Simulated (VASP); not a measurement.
Method: PBEsol GGA, VASP's PBE PAW potentials (set 64) (plane waves; VASP).

VASP input:

**POSCAR**
```
SiC
4.49080
  1.0000000000   0.0000000000   0.0000000000
  0.0000000000   0.7071068807   0.0000000000
  0.0000000000   0.0000000000   0.6807776489
Si C
2 2
Cart
  0.9985919374   0.0000000000   0.0000000000
  0.4985919374   0.3535534404   0.3403888245
  0.2514080626   0.0000000000   0.3403888245
  0.7514080626   0.3535534404   0.0000000000
```

**KPOINTS_OPT**
```
k-points along high-symmetry lines
15
Line-mode
Reciprocal
  0.000000   0.000000   0.000000 ! GAMMA
  0.500000   0.500000   0.000000 ! S

  0.000000   0.000000   0.000000 ! GAMMA
  0.000000   0.000000   0.500000 ! Z

  0.000000   0.000000   0.000000 ! GAMMA
  0.500000   0.000000   0.000000 ! X

  0.000000   0.000000   0.000000 ! GAMMA
  0.000000   0.500000   0.000000 ! Y

  0.000000   0.000000   0.000000 ! GAMMA
  0.500000   0.000000   0.500000 ! U

  0.000000   0.000000   0.000000 ! GAMMA
  0.000000   0.500000   0.500000 ! T

  0.500000   0.500000   0.000000 ! S
  0.500000   0.500000   0.500000 ! R

  0.000000   0.000000   0.500000 ! Z
  0.500000   0.500000   0.500000 ! R
```

### INCAR
```
ALGO  =  Normal
EDIFF  =  1E-6
ENCUT  =  520
GGA  =  PS
ISIF  =  2
ISMEAR  =  0
LASPH  =  .True.
LCHARG  =  .False.
LORBIT  =  11
LREAL  =  .False.
LWAVE  =  .True.
NELM  =  100
PREC  =  Accurate
SIGMA  =  0.05
SYSTEM  =  SiC
```

File KPOINTS:
```
Automatic mesh
0
G
 5 7 7
0 0 0
```

POTCAR, in this order: Si C (PBE.64 set). Program: vasp_std.

Output

### OUTCAR
```
 ion  position               nearest neighbor table
   1  0.999  0.000  0.000-   3 1.90   3 1.90   4 1.94   4 1.94   2 3.15   2 3.15   2 3.15   2 3.15
                             2 3.15   2 3.15   2 3.15   2 3.15
   2  0.499  0.500  0.500-   4 1.90   4 1.90   3 1.94   3 1.94   1 3.15   1 3.15   1 3.15   1 3.15
                             1 3.15   1 3.15   1 3.15   1 3.15
   3  0.251  0.000  0.500-   1 1.90   1 1.90   2 1.94   2 1.94
   4  0.751  0.500  0.000-   2 1.90   2 1.90   1 1.94   1 1.94
  LATTYP: Found a simple orthorhombic cell.
 ALAT       =     3.0572362657
 B/A-ratio  =     1.0386752295
 C/A-ratio  =     1.4689083897
 Subroutine PRICEL returns following result:
  LATTYP: Found a body centered orthorhombic cell.
 ALAT       =     3.0572362657
 B/A-ratio  =     1.0386752295
 C/A-ratio  =     1.4689083897
 Subroutine GETGRP returns: Found  4 space group operations
The static configuration has the point symmetry C_2v.
The dynamic configuration has the point symmetry C_2v.
 Subroutine INISYM returns: Found  4 space group operations
 Subroutine IBZKPT returns following result:
 Found     48 irreducible k-points:

 Following reciprocal coordinates:
            Coordinates               Weight
...
```

File OSZICAR:
```
       N       E                     dE             d eps       ncg     rms          rms(c)
DAV:   1     0.339628400022E+02    0.33963E+02   -0.74194E+03  1160   0.116E+03
DAV:   2    -0.319207994016E+02   -0.65884E+02   -0.60656E+02  1652   0.187E+02
DAV:   3    -0.349888264988E+02   -0.30680E+01   -0.30526E+01  1476   0.409E+01
DAV:   4    -0.350259706506E+02   -0.37144E-01   -0.37109E-01  1440   0.517E+00
DAV:   5    -0.350266375096E+02   -0.66686E-03   -0.66679E-03  1464   0.659E-01    0.116E+01
DAV:   6    -0.318203765874E+02    0.32063E+01   -0.95331E+00  1432   0.193E+01    0.527E+00
DAV:   7    -0.317320036588E+02    0.88373E-01   -0.83710E-01  1500   0.605E+00    0.229E+00
DAV:   8    -0.317047681232E+02    0.27236E-01   -0.53426E-02  1380   0.167E+00    0.504E-01
DAV:   9    -0.317022987079E+02    0.24694E-02   -0.73300E-03  1416   0.609E-01    0.127E-01
DAV:  10    -0.317024077638E+02   -0.10906E-03   -0.57146E-04  1404   0.181E-01    0.567E-02
DAV:  11    -0.317024080275E+02   -0.26371E-06   -0.50552E-05  1428   0.595E-02    0.135E-02
DAV:  12    -0.317024080907E+02   -0.63206E-07   -0.27521E-06  1352   0.131E-02
   1 F= -.31702408E+02 E0= -.31702408E+02  d E =-.116837E-11
       N       E                     dE             ncg
       N       E                     dE             ncg
       N       E                     dE             ncg
```

File OUTCAR:
```
------------------------ aborting loop because EDIFF is reached ----------------------------------------
  FORCE on cell =-STRESS in cart. coord.  units (eV):
  Direction    XX          YY          ZZ          XY          YZ          ZX
  --------------------------------------------------------------------------------------
  Total       -3.7078426     -4.6294974      0.0693635      0.0000000      0.0000000      0.0000000
  in kB     -136.2606270   -170.1307946      2.5490607      0.0000000      0.0000000      0.0000000
  external PRESSURE =    -101.2807870 kB  Pullay stress =       0.0000000 kB
  volume of cell :       43.60
      direct lattice vectors                 reciprocal lattice vectors
     4.490800000  0.000000000  0.000000000     0.222677474  0.000000000  0.000000000
     0.000000000  3.175475580  0.000000000     0.000000000  0.314913459  0.000000000
     0.000000000  0.000000000  3.057236266     0.000000000  0.000000000  0.327092810
  FREE ENERGIE OF THE ION-ELECTRON SYSTEM (eV)
  ---------------------------------------------------
  free  energy   TOTEN  =       -31.7024080907 eV

  energy  without entropy=      -31.7024080907  energy(sigma->0) =      -31.70240809

 total charge

# of ion       s       p       d       tot
------------------------------------------
    1        0.705   0.935   0.000   1.639
    2        0.705   0.935   0.000   1.639
    3        0.828   1.651   0.000   2.478
    4        0.828   1.651   0.000   2.478
--------------------------------------------------
tot          3.064   5.171   0.000   8.235
```
(Selected blocks of OUTCAR.)

The compound is SiC in the zinc blende structure. This cell is a film held at an in-plane strain of +3 % and +3 %.
